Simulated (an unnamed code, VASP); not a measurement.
## Sr3Cd in VASP and in the unnamed code

The input INCAR:

```
SYSTEM = Sr3Cd
ALGO     = Fast           ! electronic algorithm
EDIFF    = 1E-6           ! SCF threshold, eV
EDIFFG   = -0.04          ! ionic threshold
ENCUT    = 600            ! plane-wave cutoff, eV
GGA      = PE             ! functional
IBRION   = 2              ! ionic algorithm
ISIF     = 3              ! what is computed and relaxed
ISMEAR   = 0              ! smearing method
LASPH    = .True.         ! aspherical terms in the spheres
LCHARG   = .False.        ! write CHGCAR
LREAL    = .False.        ! projectors in reciprocal space
LWAVE    = .False.        ! write WAVECAR
NELM     = 60             ! most SCF steps
NSW      = 90             ! ionic steps
PREC     = Accurate       ! precision mode
SIGMA    = 0.1            ! smearing width, eV
```

KPOINTS

```
k-points
0
Gamma
  4 4 4
  0 0 0
```

Contents of POSCAR:

```
Sr3Cd
1.0
    5.0884446400      0.0000000000      0.0000000000
    0.0000000000      5.0884446400      0.0000000000
    0.0000000000      0.0000000000      5.0884446400
Sr Cd
3 1
Direct
    0.0000000000      0.5000000000      0.5000000000
    0.5000000000      0.0000000000      0.5000000000
    0.5000000000      0.5000000000      0.0000000000
    0.0000000000      0.0000000000      0.0000000000
```

Input for the unnamed code:

```yaml
crystal:
  lattice:
    - [5.08844464, 0.0, 0.0]
    - [0.0, 5.08844464, 0.0]
    - [0.0, 0.0, 5.08844464]
  atoms:
    - { symbol: Sr, position: [0.0, 0.5, 0.5] }
    - { symbol: Sr, position: [0.5, 0.0, 0.5] }
    - { symbol: Sr, position: [0.5, 0.5, 0.0] }
    - { symbol: Cd, position: [0.0, 0.0, 0.0] }
basis:
  ecutwfc: 420
kpoints:
  mp_grid: { grid: [4, 4, 4] }
hamiltonian:
  xc: pbe
scf:
  occupations: { method: gaussian, width: 0.1 }
  lower_state_search: "off"
output:
  forces: true
  stress: true
  eigenvalues: true
relax:
  adjacent_minimum: "off"
  f_tol: 0.04
  max_steps: 70
  cell: { stress_tol: 0.4 }
```

Change from the starting cell: species swapped into the Dy3Al type (Pm-3m, No. 221).

Alike in both runs: task relaxation of cell and atoms; functional PBE; k mesh 4 × 4 × 4; occupations gaussian, width 0.1 eV; no spin polarisation.

|  | VASP | unnamed code |
| --- | --- | --- |
| version | VASP 6.6.1 | unnamed code |
| potentials or method | VASP PAW PBE potentials, release 64 (Sr_sv, Cd) | scalar-relativistic, plane waves, PAW |
| plane-wave cutoff (eV) | 600 | 420 |
| valence electrons in the cell | 42 | 50 |

|  | VASP | unnamed code | unnamed code less VASP |
| --- | --- | --- | --- |
| gap on the k mesh at the Fermi level, each at its own relaxed structure (eV) | none | none | - |
| relaxed volume (Å³/atom) | 42.75 | 42.86 | +0.110 |
| relaxed cell length with the largest relative difference (Å) | 5.551 | 5.555 | +0.0047 |
| energy change over the relaxation (meV/atom) | -155 | -153 | +2.4 |

A gap of «none» marks a metal or a gap that the smearing closes. The two sets of potentials don't hold the same shells in valence.

Caveats: the volume moved by over 15 % (VASP).

Time and hardware:

- unnamed code: 15 s of wall time on 1 thread of an Arm Neoverse V1, started by `dft run input.yaml --threads 1 --pin off --max-ram 2048MiB --backend cpu --events-out ev --progress --plain --runs-dir out`.

Each run was timed once on a shared host, so it is rough. The unnamed code's time covers its whole relaxation, of 5 steps. The unnamed code was a development build. These times show the scale of the cost.
